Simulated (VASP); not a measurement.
Method: PBEsol GGA, VASP's PBE PAW potentials (set 64) (plane waves; VASP 6.6.1).

VASP input:

**INCAR**
```
# general
SYSTEM  = Cs(CoAs)2
PREC    = Accurate
ENCUT   = 300
LREAL   = .FALSE.   # projection in real space or not
LASPH   = .TRUE.   # aspherical one-centre terms

# electronic loop
EDIFF   = 1E-6
NELM    = 100
ALGO    = Normal   # blocked Davidson
LMAXMIX = 4   # l cut-off of mixed one-centre charges

# smearing
ISMEAR  = 0   # Gaussian
SIGMA   = 0.136   # width (eV)

# functional
GGA     = PS

# ions
ISIF    = 2   # forces and stress, cell fixed

# output
LWAVE   = .FALSE.
LCHARG  = .FALSE.
```

### KPOINTS
```
Automatic mesh
0
Gamma
6 6 6
0 0 0
```

**POSCAR**
```
Cs(CoAs)2
1
   -1.9005470000     1.9005470000     7.5396030000
    1.9005470000    -1.9005470000     7.5396030000
    1.9005470000     1.9005470000    -7.5396030000
Cs Co As
1 2 2
Direct
  0.0000000000   0.0000000000   0.0000000000
  0.7500000000   0.2500000000   0.5000000000
  0.2500000000   0.7500000000   0.5000000000
  0.3360100000   0.3360100000   0.0000000000
  0.6639900000   0.6639900000   0.0000000000
```

POTCAR, in this order: Cs_sv Co As (PBE.64 set). Program: vasp_std.

What VASP printed:

**OUTCAR**
```
 ion  position               nearest neighbor table
   1  0.000  0.000  0.000-
   2  0.750  0.250  0.500-   4 2.30   5 2.30   4 2.30   5 2.30   3 2.69   3 2.69   3 2.69   3 2.69
  LATTYP: Found a body centered tetragonal cell.
 ALAT       =     3.8010940000
 C/A-ratio  =     3.9670700067
 Subroutine PRICEL returns:
 Original cell was already a primitive cell.
 Subroutine GETGRP returns: Found 16 space group operations
The static configuration has the point symmetry D_4h.
The dynamic configuration has the point symmetry D_4h.
 Subroutine INISYM returns: Found 16 space group operations
 Subroutine IBZKPT returns following result:
 Found     30 irreducible k-points:

 Following reciprocal coordinates:
            Coordinates               Weight
  0.000000  0.000000  0.000000      1.000000
  0.166667  0.000000  0.000000      8.000000
  0.333333  0.000000  0.000000      8.000000
  0.500000  0.000000  0.000000      4.000000
  0.166667  0.166667  0.000000      8.000000
  0.333333  0.166667  0.000000     16.000000
  0.500000  0.166667  0.000000     16.000000
 -0.333333  0.166667  0.000000     16.000000
 -0.166667  0.166667  0.000000      4.000000
  0.333333  0.333333  0.000000      8.000000
  0.500000  0.333333  0.000000     16.000000
 -0.333333  0.333333  0.000000      4.000000
  0.500000  0.500000  0.000000      2.000000
  0.166667  0.166667  0.166667      8.000000
  0.333333  0.166667  0.166667      8.000000
 -0.166667  0.166667  0.166667      4.000000
  0.333333  0.333333  0.166667      4.000000
 -0.333333  0.333333  0.166667      8.000000
 -0.166667  0.333333  0.166667      8.000000
  0.500000  0.500000  0.166667      4.000000
 -0.333333  0.500000  0.166667     16.000000
 -0.166667  0.500000  0.166667      8.000000
 -0.333333 -0.333333  0.166667      8.000000
...
```

**OSZICAR**
```
       N       E                     dE             d eps       ncg     rms          rms(c)
DAV:   1     0.202140024844E+03    0.20214E+03   -0.11388E+04  1320   0.106E+03
DAV:   2    -0.892865395091E+01   -0.21107E+03   -0.20535E+03  1366   0.283E+02
DAV:   3    -0.312255586001E+02   -0.22297E+02   -0.21873E+02  1750   0.968E+01
DAV:   4    -0.320061224269E+02   -0.78056E+00   -0.77863E+00  1528   0.195E+01
DAV:   5    -0.320289686850E+02   -0.22846E-01   -0.22841E-01  1630   0.326E+00    0.171E+01
DAV:   6    -0.399321676296E+02   -0.79032E+01   -0.87160E+01  1758   0.121E+02    0.280E+01
DAV:   7    -0.285813143683E+02    0.11351E+02   -0.35978E+01  1602   0.922E+01    0.280E+00
DAV:   8    -0.288669152665E+02   -0.28560E+00   -0.44792E+00  1488   0.112E+01    0.275E+00
DAV:   9    -0.287554476168E+02    0.11147E+00   -0.46605E-01  1944   0.773E+00    0.525E-01
DAV:  10    -0.287543745570E+02    0.10731E-02   -0.56391E-02  1618   0.141E+00    0.242E-01
DAV:  11    -0.287542793473E+02    0.95210E-04   -0.42042E-03  1650   0.662E-01    0.160E-01
DAV:  12    -0.287540959268E+02    0.18342E-03   -0.77125E-04  1800   0.256E-01    0.216E-02
DAV:  13    -0.287540975981E+02   -0.16714E-05   -0.66998E-05  1486   0.458E-02    0.202E-02
DAV:  14    -0.287540948506E+02    0.27475E-05   -0.91405E-06  1352   0.184E-02    0.534E-03
DAV:  15    -0.287540952749E+02   -0.42424E-06   -0.66824E-07   816   0.640E-03
   1 F= -.28754095E+02 E0= -.28746548E+02  d E =-.150953E-01
```

### OUTCAR
```
------------------------ aborting loop because EDIFF is reached ----------------------------------------
  FORCE on cell =-STRESS in cart. coord.  units (eV):
  Direction    XX          YY          ZZ          XY          YZ          ZX
  --------------------------------------------------------------------------------------
  Total       -1.8763041     -1.8763041     -1.7278524      0.0000000      0.0000000      0.0000000
  in kB      -27.5961250    -27.5961250    -25.4127420      0.0000000      0.0000000      0.0000000
  external PRESSURE =     -26.8683307 kB  Pullay stress =       0.0000000 kB
  volume of cell :      108.93
      direct lattice vectors                 reciprocal lattice vectors
    -1.900547000  1.900547000  7.539603000     0.000000000  0.263082155  0.066316489
     1.900547000 -1.900547000  7.539603000     0.263082155  0.000000000  0.066316489
     1.900547000  1.900547000 -7.539603000     0.263082155  0.263082155  0.000000000
 POSITION                                       TOTAL-FORCE (eV/Angst)
 -----------------------------------------------------------------------------------
      0.00000      0.00000      0.00000         0.000000      0.000000     -0.000000
     -0.00000      1.90055      3.76980         0.000000      0.000000     -0.000000
      1.90055     -0.00000      3.76980         0.000000      0.000000     -0.000000
      0.00000      0.00000      5.06676        -0.000000     -0.000000     -0.142057
      0.00000      0.00000     10.01244         0.000000      0.000000      0.142057
 -----------------------------------------------------------------------------------
    total drift:                                0.000000      0.000000      0.000000
  FREE ENERGIE OF THE ION-ELECTRON SYSTEM (eV)
  ---------------------------------------------------
  free  energy   TOTEN  =       -28.7540952749 eV

  energy  without entropy=      -28.7389999795  energy(sigma->0) =      -28.74654763
```
(Selected blocks of OUTCAR.)

### OUTCAR
```
 val. band max:        5.1499325509   @ k =  -0.3333   0.3333   0.0000

 cond. band min:       5.2624068870   @ k =   0.5000   0.5000   0.0000


 Fermi energy:         5.1969059701

 k-point     1 :       0.0000    0.0000    0.0000
  band No.  band energies     occupation
      1     -17.6578      2.00000
      2      -7.4551      2.00000
      3      -6.3502      2.00000
      4      -4.0333      2.00000
      5      -3.7935      2.00000
      6      -3.7935      2.00000
      7       0.2610      2.00000
      8       1.0701      2.00000
      9       1.5707      2.00000
     10       1.5707      2.00000
     11       2.1172      2.00000
     12       2.5545      2.00000
     13       2.5545      2.00000
     14       3.8624      2.00000
     15       4.0066      2.00000
     16       4.2958      2.00000
     17       4.7733      1.99999
     18       4.7733      1.99999
     19       4.9030      1.99776
     20       6.7076      0.00000
     21       7.0591      0.00000
     22       7.5749      0.00000

 k-point     2 :       0.1667    0.0000    0.0000
  band No.  band energies     occupation
      1     -17.6155      2.00000
      2      -7.2942      2.00000
      3      -6.2224      2.00000
      4      -4.2453      2.00000
      5      -4.1022      2.00000
      6      -3.7487      2.00000
      7       0.5482      2.00000
      8       1.1069      2.00000
      9       1.3561      2.00000
     10       1.5735      2.00000
     11       2.1062      2.00000
     12       2.2890      2.00000
     13       2.4406      2.00000
     14       3.7932      2.00000
     15       4.1249      2.00000
     16       4.1583      2.00000
     17       4.2934      2.00000
     18       4.3275      2.00000
     19       5.4530      0.00774
     20       6.2185      0.00000
     21       6.6006      0.00000
     22       7.7554      0.00000

 k-point     3 :       0.3333    0.0000    0.0000
  band No.  band energies     occupation
      1     -17.5283      2.00000
...
```

At this cut-off the stress carries a Pulay error, which pulls relaxed volumes low. Unless said otherwise, spin-orbit coupling is left out, though it shifts the bands of the heavy elements here.

The structure comes from a computed database's Co2CsAs2 entry (I4/mmm); how it stands against other phases isn't given here. The cell was not relaxed at this level. The k-mesh is coarse (spacing up to 0.39 per Å, 2π included), so the numbers may not be converged in it. The run is not spin-polarised, so no magnetic state was tried. The electron count is odd and the run is not spin-polarised, which forces a metal. VASP warned that the highest band is occupied, so more bands are needed.
